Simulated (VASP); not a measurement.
All values below come from PBE GGA, VASP's PBE PAW potentials (set 64) (plane waves; VASP 6.6.1).

The input files of a VASP run:

File KPOINTS:
```
kpoints
0
Gamma
  6 6 6
```

INCAR:
```
LASPH = .TRUE.   # aspherical one-centre terms
PREC = Normal
LCHARG = .FALSE.
NBANDS = 302
EDIFF = 1E-8   # SCF stop (eV)
LWAVE = .TRUE.
NELM = 1   # most electronic steps
SIGMA = 0.01   # width (eV)
ALGO = Exact
SYSTEM = C
LREAL = .FALSE.
ENCUT = 500   # plane-wave cut-off (eV)
LOPTICS = .TRUE.
ISMEAR = 0   # Gaussian
GGA = PE   # PBE
```

POSCAR:
```
C
2.522250
  0.0000000000   0.7071067499   0.7071067499
  0.7071067499   0.0000000000   0.7071067499
  0.7071067499   0.7071067499   0.0000000000
C
2
Direct
  0.0000000000   0.0000000000   0.0000000000
  0.2500000000   0.2500000000   0.2500000000
```

POTCAR, in this order: C_GW_new (PBE.64 set). Program: vasp_std. Read from the step before: WAVECAR.

What VASP printed:

**OSZICAR**
```
       N       E                     dE             d eps       ncg     rms          rms(c)
DIA:   1    -0.181840017431E+02   -0.18184E+02    0.00000E+00     0   0.000E+00
   1 F= -.18184002E+02 E0= -.18184002E+02  d E =0.000000E+00
 imaginary and real dielectric function
```

**OUTCAR**
```


 plasma frequency squared (from intraband transitions) (eV^2)
  --------------------------------------------------------------------------------------
       0.000       0.000       0.000
       0.000       0.000       0.000
       0.000       0.000       0.000

 plasma frequency squared (from interband transitions, int dw w eps(2)(w)) (eV^2)
  --------------------------------------------------------------------------------------
    1006.908       0.000       0.000       0.000      -0.000      -0.000
       0.000      -0.000    1006.908       0.000       0.000       0.000
      -0.000       0.000       0.000      -0.000    1006.908       0.000
```
(Selected blocks of OUTCAR.)

OUTCAR:
```
 val. band max:       12.6857936466   @ k =   0.0000   0.0000   0.0000

 cond. band min:      16.8384803768   @ k =   0.3333   0.3333   0.0000



 k-point     1 :       0.0000    0.0000    0.0000
  band No.  band energies     occupation
      1      -8.7852      2.00000
      2      12.6856      2.00000
      3      12.6858      2.00000
      4      12.6858      2.00000
      5      18.2878      0.00000
      6      18.2880      0.00000
      7      18.2880      0.00000
      8      26.0359      0.00000
      9      31.9882      0.00000
     10      39.2067      0.00000
     11      39.2067      0.00000
     12      40.2359      0.00000
     13      40.2359      0.00000
     14      40.2359      0.00000
     15      47.4959      0.00000
     16      59.8770      0.00000
     17      59.8775      0.00000
     18      59.8775      0.00000
     19      79.6572      0.00000
     20      79.6573      0.00000
     21      79.6573      0.00000
     22      84.1084      0.00000
     23      84.1084      0.00000
     24      87.0952      0.00000
     25      87.0952      0.00000
     26      87.0953      0.00000
     27      91.7039      0.00000
     28      91.7043      0.00000
     29      91.7043      0.00000
     30      99.8067      0.00000
     31     111.0691      0.00000
     32     111.0692      0.00000
     33     111.0692      0.00000
     34     116.8257      0.00000
     35     116.8257      0.00000
     36     116.9449      0.00000
     37     116.9449      0.00000
     38     116.9449      0.00000
     39     117.1369      0.00000
     40     117.1369      0.00000
     41     121.8863      0.00000
     42     121.8863      0.00000
     43     121.8863      0.00000
     44     123.0271      0.00000
     45     123.0271      0.00000
     46     123.0273      0.00000
     47     124.2846      0.00000
     48     124.2846      0.00000
     49     124.2847      0.00000
     50     125.8060      0.00000
     51     132.0807      0.00000
     52     133.2814      0.00000
...
```

This step starts from the orbitals of the step before and diagonalises the Hamiltonian once, to get the empty bands. Its total energy is only as good as the density that those orbitals give.

The compound is C in the diamond structure. The cell was not relaxed at this level. The k-mesh is coarse (spacing up to 0.51 per Å, 2π included), so the numbers may not be converged in it.
